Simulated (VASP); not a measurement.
# NO on Al(100): which site?, part 3 of 3

Where does NO sit on Al(100), and how strongly does it bind?

VASP 6.6.1, plane waves and PAW; the level of theory is named at each step.

So far. Step 10 (Potential and states with the adsorbate, site hollow): The vacuum level lies 5.51 eV above the Fermi level at the upper face; the two faces differ by 1.17 eV, the step that the slab's dipole of 0.210 e·Å makes.

## Step 11: Relaxing the adsorbate, site bridge

Input file INCAR:

```
SYSTEM = Al16NO
PREC = Normal
ENCUT = 440
EDIFF = 1E-05
NELM = 120
ISMEAR = 1
SIGMA = 0.15
LREAL = Auto
ALGO = Fast
GGA = PE
NBANDS = 57
ISPIN = 2
MAGMOM = 0 0 0 0 0 0 0 0 0 0 0 0 0 0 0 0 0.6 0.6
LORBIT = 11
LWAVE = .FALSE.
LCHARG = .FALSE.
KPAR = 2
NCORE = 2
LASPH = .TRUE.
IBRION = 2
NSW = 50
ISIF = 2
EDIFFG = -0.03
POTIM = 0.4
MAXMIX = 40
IDIPOL = 3
LDIPOL = .TRUE.
DIPOL = 0.5 0.5 0.525
```

Input file POSCAR:

```
Al16NO
1.0
    5.7133105993      0.0000000000      0.0000000000
    0.0000000000      5.7133105993      0.0000000000
    0.0000000000      0.0000000000     21.0598810017
Al N O
16 1 1
Selective dynamics
Direct
    0.2500000000      0.2500000000      0.3561273700  F F F
    0.7500000000      0.2500000000      0.3561273700  F F F
    0.2500000000      0.7500000000      0.3561273700  F F F
    0.7500000000      0.7500000000      0.3561273700  F F F
    0.0000000000      0.0000000000      0.4520424600  F F F
    0.5000000000      0.0000000000      0.4520424600  F F F
    0.0000000000      0.5000000000      0.4520424600  F F F
    0.5000000000      0.5000000000      0.4520424600  F F F
    0.2500000000      0.2500000000      0.5437060800  T T T
    0.7500000000      0.2500000000      0.5437060800  T T T
    0.2500000000      0.7500000000      0.5437060800  T T T
    0.7500000000      0.7500000000      0.5437060800  T T T
    0.0000000000      0.0000000000      0.6418615400  T T T
    0.5000000000      0.0000000000      0.6418615400  T T T
    0.0000000000      0.5000000000      0.6418615400  T T T
    0.5000000000      0.5000000000      0.6418615400  T T T
    0.2500000000      0.0000000000      0.7083386500  T T T
    0.2500000000      0.0000000000      0.7634196800  T T T
```

Input file KPOINTS:

```
Automatic mesh
0
Gamma
4 4 1
0 0 0
```

The projector-augmented-wave data sets are Al, N and O (PBE family, release 64).

Run with:

```console
> mpirun -np 4 vasp_std
```

Elapsed: 29 min, on 4 MPI ranks of Intel Xeon Platinum 8259CL at 2.50GHz (Skylake/Cascade Lake), shared host; peak memory 1.6 GiB.

The run keeps the 4 symmetry operations of its start, so it cannot find a distortion of lower symmetry.

The steps of the relaxation (22 of 33):

| step | energy less that of the first step (eV) | largest force (eV/Å) |
| --- | --- | --- |
| 1 | 0.0000 | 6.3240 |
| 3 | 0.2885 | 4.9981 |
| 4 | -0.1312 | 2.8241 |
| 6 | -0.2280 | 0.5364 |
| 7 | -0.2301 | 0.2707 |
| 9 | -0.2386 | 0.2315 |
| 10 | -0.2549 | 0.1726 |
| 12 | -0.2575 | 0.2347 |
| 13 | -0.2653 | 0.1439 |
| 15 | -0.2618 | 0.9702 |
| 16 | -0.2694 | 0.1693 |
| 18 | -0.2723 | 0.1067 |
| 19 | -0.2718 | 0.0664 |
| 21 | -0.2713 | 0.4904 |
| 22 | -0.2726 | 0.1108 |
| 24 | -0.2733 | 0.0717 |
| 25 | -0.2738 | 0.1775 |
| 27 | -0.2739 | 0.1129 |
| 28 | -0.2740 | 0.1087 |
| 30 | -0.2743 | 0.1391 |
| 31 | -0.2746 | 0.0330 |
| 33 | -0.2746 | 0.0297 |

The atoms that moved most (Å):

| atom | dx | dy | dz | length |
| --- | --- | --- | --- | --- |
| Al13 | -0.067 | 0.000 | 0.080 | 0.105 |
| Al14 | 0.067 | 0.000 | 0.080 | 0.105 |
| Al9 | 0.000 | -0.021 | 0.069 | 0.072 |
| Al11 | 0.000 | 0.021 | 0.069 | 0.072 |
| O18 | 0.000 | 0.000 | 0.059 | 0.059 |
| Al16 | 0.014 | 0.000 | -0.025 | 0.029 |
| Al15 | -0.014 | 0.000 | -0.025 | 0.029 |
| N17 | 0.000 | 0.000 | -0.025 | 0.025 |

Final coordinates:

```xyz
18
Lattice="5.7133 0.0000 0.0000 0.0000 5.7133 0.0000 0.0000 0.0000 21.0599" Properties=species:S:1:pos:R:3
Al    1.4283    1.4283    7.5000
Al    4.2850    1.4283    7.5000
Al    1.4283    4.2850    7.5000
Al    4.2850    4.2850    7.5000
Al    0.0000    0.0000    9.5200
Al    2.8567    0.0000    9.5200
Al    0.0000    2.8567    9.5200
Al    2.8567    2.8567    9.5200
Al    1.4283    1.4071   11.5193
Al    4.2850    1.4133   11.4592
Al    1.4283    4.3062   11.5193
Al    4.2850    4.3001   11.4592
Al   -0.0675    0.0000   13.5979
Al    2.9241    0.0000   13.5979
Al   -0.0138    2.8567   13.4926
Al    2.8704    2.8567   13.4926
N     1.4283    0.0000   14.8930
O     1.4283    0.0000   16.1362
```

The run ended after 33 ionic steps, 0.275 eV below its first step, once the forces on the free atoms met EDIFFG = -0.03.

## Step 12: Potential and states with the adsorbate, site bridge

Input file INCAR:

```
SYSTEM = Al16NO
PREC = Normal
ENCUT = 440
EDIFF = 1E-06
NELM = 120
ISMEAR = 1
SIGMA = 0.15
LREAL = Auto
ALGO = Fast
GGA = PE
NBANDS = 57
ISPIN = 2
MAGMOM = 0 0 0 0 0 0 0 0 0 0 0 0 0 0 0 0 0.6 0.6
LORBIT = 11
LWAVE = .FALSE.
LCHARG = .FALSE.
KPAR = 2
NCORE = 2
LASPH = .TRUE.
IDIPOL = 3
LDIPOL = .TRUE.
DIPOL = 0.5 0.5 0.526
LVHAR = .TRUE.
LVACPOTAV = .TRUE.
NEDOS = 1500
```

Input file POSCAR:

```
Al16NO
1.0
    5.7133105993      0.0000000000      0.0000000000
    0.0000000000      5.7133105993      0.0000000000
    0.0000000000      0.0000000000     21.0598810017
Al N O
16 1 1
Selective dynamics
Direct
    0.2500000000      0.2500000000      0.3561273700  F F F
    0.7500000000      0.2500000000      0.3561273700  F F F
    0.2500000000      0.7500000000      0.3561273700  F F F
    0.7500000000      0.7500000000      0.3561273700  F F F
    0.0000000000      0.0000000000      0.4520424600  F F F
    0.5000000000      0.0000000000      0.4520424600  F F F
    0.0000000000      0.5000000000      0.4520424600  F F F
    0.5000000000      0.5000000000      0.4520424600  F F F
    0.2500000000      0.2462922375      0.5469781444  T T T
    0.7500000000      0.2473618253      0.5441262362  T T T
    0.2500000000      0.7537077625      0.5469781444  T T T
    0.7500000000      0.7526381747      0.5441262362  T T T
    0.9881915854      0.0000000000      0.6456790549  T T T
    0.5118084146      0.0000000000      0.6456790549  T T T
    0.9975887036      0.5000000000      0.6406766928  T T T
    0.5024112964      0.5000000000      0.6406766928  T T T
    0.2500000000      0.0000000000      0.7071727397  T T T
    0.2500000000      0.0000000000      0.7662038191  T T T
```

KPOINTS is that of step 11.

Run with:

```console
> mpirun -np 4 vasp_std
```

Wall time 2.9 min (4 MPI ranks); peak memory 1.4 GiB; 11 min of CPU time.

The map of layer states is cut here 0.5 eV above the Fermi level, so it leaves out the states above that.

At the end the adsorbate's closest contact with the slab is N-Al at 1.98 Å, 1.50 Å to the side of the slab's atom, and its lowest atom lies 1.30 Å above the highest atom of the slab.

The vacuum level lies 5.50 eV above the Fermi level at the upper face; the two faces differ by 1.19 eV, the step that the slab's dipole of 0.214 e·Å makes.

VASP counts the dipole in electrons times Å, so a positive number points the physical dipole along −c.

The program found no field-free point at its default tolerance, but its printed level agrees with the flat part of the planar average.

On this mesh the fine structure of the density of states is sampling noise, and high empty states may be cut by the number of bands.

## Step 13: The sites side by side

This step: adsorption sites, PBE; plane waves and PAW (VASP 6.6.1).

This step runs nothing: it gathers the runs above.

The site's symmetry is kept, so a site may be a saddle point. All sites:

| site | adsorption energy (eV) | height over the top layer (Å) | shortest distance to the metal (Å) | bond in the molecule (Å) | change of the work function (eV) | sideways move (Å) |
| --- | --- | --- | --- | --- | --- | --- |
| ontop | -0.867 | 1.777 | 1.815 | 1.204 | 0.9578 | 0 |
| hollow | -1.179 | 1.06 | 2.291 | 1.264 | 1.347 | 0 |
| bridge | -1.402 | 1.348 | 1.979 | 1.243 | 1.345 | 0 |

Each adsorption energy is the energy with the adsorbate less the clean slab (-55.985 eV) and the reference (-12.318 eV, free NO).

## Step 14: Summary of results

```json
{
  "ontop start": "-0.87 eV",
  "hollow start": "-1.18 eV",
  "bridge start": "-1.40 eV"
}
```

In words: Among the starts that kept their site, NO is lowest at the bridge site of Al(100), at -1.40 eV against free NO; hollow lies 0.22 eV higher and ontop lies 0.54 eV higher. At that site the work function rises by 1.35 eV from 4.16 eV. The bare lower face moves by +0.14 eV too, a measure of how thin the slab is. The molecule's bond runs from 1.204 Å (ontop) to 1.264 Å (hollow), longer where more metal atoms can donate into its antibonding levels. Symmetry was kept, so any start that stayed on its site may sit on a saddle point. The slab is thin, and zero-point and thermal parts are left out.

[Lines on the potential files, build, host, timing and source positions are cut from VASP's logs without a mark.]

[Logs are printed without paths, hosts, clocks, repeated set-up lines and the standing remarks that a program may print on its own settings, such as how far it seeks lower states.]

[Hosts, paths, dates, database ids (printed as entryN), source tags and the programs' standing remarks are cut or masked in the printed files.]

[Runs that stopped without an error message from VASP are left out.]

[In band tables of VASP the shares of atoms and orbitals are scaled to a sum of 1 inside the atoms' spheres.]
